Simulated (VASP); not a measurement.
Data:

```yaml
crystal:
  lattice:
    - [0.00000, 2.91432, 2.91432]
    - [2.91432, 0.00000, 2.91432]
    - [2.91432, 2.91432, 0.00000]
  atoms:
    - { symbol: Hg, position: [0.00000, 0.00000, 0.00000] }
    - { symbol: S, position: [0.25000, 0.25000, 0.25000] }
```

Level of theory: PBEsol GGA, VASP's PBE PAW potentials (set 64) (plane waves; VASP). Settings: 520 eV cut-off, 11×11×11 Γ-centred mesh, first-order Methfessel-Paxton smearing of 0.10 eV, potentials Hg S.

Question: Give the stress tensor in GPa (positive for a compressed cell).

Answer: 
```
1.95  0.00  0.00
0.00  1.95  0.00
0.00  0.00  1.95
```
The pressure is its mean diagonal, 1.95 GPa.

The compound is HgS in the zinc blende structure, metacinnabar; cinnabar is the stable form. This cell is one point of a volume scan, at 0.97 of the reference volume.
